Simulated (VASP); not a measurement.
Level of theory: PBE GGA with D3 dispersion (Becke-Johnson damping), VASP's PBE PAW potentials (set 64) (plane waves; VASP).

VASP input:

### KPOINTS
```
kpoints
0
Gamma
  8 8 8
0 0 0
```

POSCAR:
```
FeBiO3
1
    2.7606958641     1.5938883915     4.5292425059
   -2.7606958641     1.5938883915     4.5292425059
   -0.0000000000    -3.1877767831     4.5292425059
Bi Fe O
2 2 6
Direct
  0.9935318150   0.9935318150   0.9935318150
  0.4935318150   0.4935318150   0.4935318150
  0.2172816945   0.2172816945   0.2172816945
  0.7172816945   0.7172816945   0.7172816945
  0.3972482037   0.5306327848   0.9464055020
  0.9464055020   0.3972482037   0.5306327848
  0.5306327848   0.9464055020   0.3972482037
  0.4464055020   0.0306327848   0.8972482037
  0.0306327848   0.8972482037   0.4464055020
  0.8972482037   0.4464055020   0.0306327848
```

INCAR:
```
! general
SYSTEM  = FeBiO3
PREC    = Accurate
ENCUT   = 520   ! plane-wave cut-off (eV)
LREAL   = .FALSE.   ! projection in real space or not
LASPH   = .TRUE.

! electronic loop
EDIFF   = 1E-7
NELM    = 100   ! most electronic steps
ALGO    = Normal
LMAXMIX = 4   ! l cut-off of mixed one-centre charges

! smearing
ISMEAR  = -5

! functional
GGA     = PE   ! PBE
IVDW    = 12   ! D3, Becke-Johnson

! spin
ISPIN   = 2
MAGMOM  = 2*0.0 2*3.1 6*0.1

! ions
ISIF    = 2

! output
LWAVE   = .FALSE.
LCHARG  = .TRUE.
LORBIT  = 11   ! lm-projected
NEDOS   = 601

! other
LEFG    = .TRUE.
```

POTCAR, in this order: Bi_d Fe O (PBE.64 set). Program: vasp_std.

Output of the run:

**OSZICAR**
```
       N       E                     dE             d eps       ncg     rms          rms(c)
DAV:   1     0.113687070328E+04    0.11369E+04   -0.38770E+04 13528   0.197E+03
DAV:   2     0.134383960704E+03   -0.10025E+04   -0.94117E+03 14124   0.562E+02
DAV:   3    -0.655610992355E+02   -0.19995E+03   -0.18617E+03 16004   0.249E+02
DAV:   4    -0.818172086513E+02   -0.16256E+02   -0.15861E+02 15744   0.723E+01
DAV:   5    -0.823943769082E+02   -0.57717E+00   -0.57388E+00 16304   0.138E+01    0.372E+01
DAV:   6    -0.904281557483E+02   -0.80338E+01   -0.23208E+02 20076   0.127E+02    0.801E+01
DAV:   7    -0.649343674288E+02    0.25494E+02   -0.52602E+01 16284   0.132E+02    0.121E+01
DAV:   8    -0.656000460361E+02   -0.66568E+00   -0.11367E+01 16812   0.179E+01    0.762E+00
DAV:   9    -0.655418767757E+02    0.58169E-01   -0.85142E-01 19676   0.108E+01    0.361E+00
DAV:  10    -0.655701745696E+02   -0.28298E-01   -0.18746E-01 16752   0.353E+00    0.225E+00
DAV:  11    -0.655595903399E+02    0.10584E-01   -0.32796E-02 19112   0.191E+00    0.135E+00
DAV:  12    -0.655567445509E+02    0.28458E-02   -0.44996E-03 15148   0.738E-01    0.684E-01
DAV:  13    -0.655563506347E+02    0.39392E-03   -0.56882E-03 17108   0.841E-01    0.184E-01
DAV:  14    -0.655565708765E+02   -0.22024E-03   -0.10989E-03 19180   0.279E-01    0.131E-01
DAV:  15    -0.655565374615E+02    0.33415E-04   -0.26505E-04 19096   0.218E-01    0.749E-02
DAV:  16    -0.655565547797E+02   -0.17318E-04   -0.13201E-04 18248   0.112E-01    0.391E-02
DAV:  17    -0.655565567315E+02   -0.19518E-05   -0.52813E-05 18152   0.756E-02    0.187E-02
DAV:  18    -0.655565511496E+02    0.55819E-05   -0.55517E-06 16732   0.292E-02    0.924E-03
DAV:  19    -0.655565541696E+02   -0.30200E-05   -0.11821E-06 13204   0.993E-03    0.368E-03
DAV:  20    -0.655565522235E+02    0.19461E-05   -0.26358E-07  8776   0.571E-03    0.143E-03
DAV:  21    -0.655565498855E+02    0.23380E-05   -0.81789E-08  6888   0.285E-03    0.614E-04
DAV:  22    -0.655565494076E+02    0.47782E-06   -0.21796E-08  6760   0.119E-03    0.508E-04
DAV:  23    -0.655565492775E+02    0.13019E-06   -0.61713E-09  6760   0.623E-04    0.233E-04
DAV:  24    -0.655565491579E+02    0.11954E-06   -0.24836E-09  6760   0.511E-04    0.111E-04
DAV:  25    -0.655565491025E+02    0.55465E-07   -0.86346E-10  6760   0.201E-04
   1 F= -.67950838E+02 E0= -.67950838E+02  d E =0.000000E+00  mag=     7.1736
```

### OUTCAR
```
------------------------ aborting loop because EDIFF is reached ----------------------------------------
 Edisp (eV)   -2.39429
  FORCE on cell =-STRESS in cart. coord.  units (eV):
  Direction    XX          YY          ZZ          XY          YZ          ZX
  --------------------------------------------------------------------------------------
  Total      -0.03984    -0.03984    -0.10345     0.00000     0.00000     0.00000
  in kB      -0.53384    -0.53384    -1.38614     0.00000     0.00000     0.00000
  external pressure =       -0.82 kB  Pullay stress =        0.00 kB
  volume of cell :      119.58
      direct lattice vectors                 reciprocal lattice vectors
     2.760695864  1.593888391  4.529242506     0.181113757  0.104566084  0.073595824
    -2.760695864  1.593888391  4.529242506    -0.181113757  0.104566084  0.073595824
     0.000000000 -3.187776783  4.529242506     0.000000000 -0.209132167  0.073595824
  FREE ENERGIE OF THE ION-ELECTRON SYSTEM (eV)
  ---------------------------------------------------
  free  energy   TOTEN  =       -67.9508379001 eV

  energy  without entropy=      -67.9508379001  energy(sigma->0) =      -67.95083790

 total charge

# of ion       s       p       d       tot
------------------------------------------
    1        1.662   0.815  10.014  12.491
    2        1.662   0.815  10.014  12.491
    3        0.376   0.557   6.044   6.976
    4        0.376   0.557   6.044   6.976
    5        1.577   3.405   0.000   4.981
    6        1.577   3.405   0.000   4.981
    7        1.577   3.405   0.000   4.981
    8        1.577   3.405   0.000   4.981
    9        1.577   3.405   0.000   4.981
   10        1.577   3.405   0.000   4.981
--------------------------------------------------
tot         13.535  23.172  32.115  68.822

 magnetization (x)

# of ion       s       p       d       tot
------------------------------------------
    1        0.007   0.021   0.001   0.029
    2        0.007   0.021   0.001   0.029
    3        0.022   0.027   3.074   3.123
    4        0.022   0.027   3.074   3.123
    5        0.012   0.092   0.000   0.105
    6        0.012   0.092   0.000   0.105
    7        0.012   0.092   0.000   0.105
    8        0.012   0.092   0.000   0.105
    9        0.012   0.092   0.000   0.105
   10        0.012   0.092   0.000   0.105
--------------------------------------------------
tot          0.132   0.650   6.150   6.932

 Electric field gradients after diagonalization (V/A^2)
 (convention: |V_zz| > |V_xx| > |V_yy|)
----------------------------------------------------------------------
 ion       V_xx      V_yy      V_zz     asymmetry (V_yy - V_xx)/ V_zz
----------------------------------------------------------------------
   1      33.990    33.989   -67.979       0.000
   2      33.990    33.989   -67.979       0.000
   3       4.238     4.238    -8.476       0.000
   4       4.238     4.238    -8.476       0.000
   5     -36.085    -3.369    39.454       0.829
   6     -36.085    -3.369    39.454       0.829
   7     -36.085    -3.369    39.454       0.829
   8     -36.085    -3.369    39.454       0.829
   9     -36.085    -3.369    39.454       0.829
  10     -36.085    -3.369    39.454       0.829
```
(Selected blocks of OUTCAR.)

The moments were started parallel, and other spin orders were not tried in this run. For a metal the tetrahedron method with Blöchl corrections gives inexact stress and forces.

The structure comes from a measured FeBiO3 entry (R3c) of the Crystallography Open Database, whose conditions weren't checked. It was relaxed first.
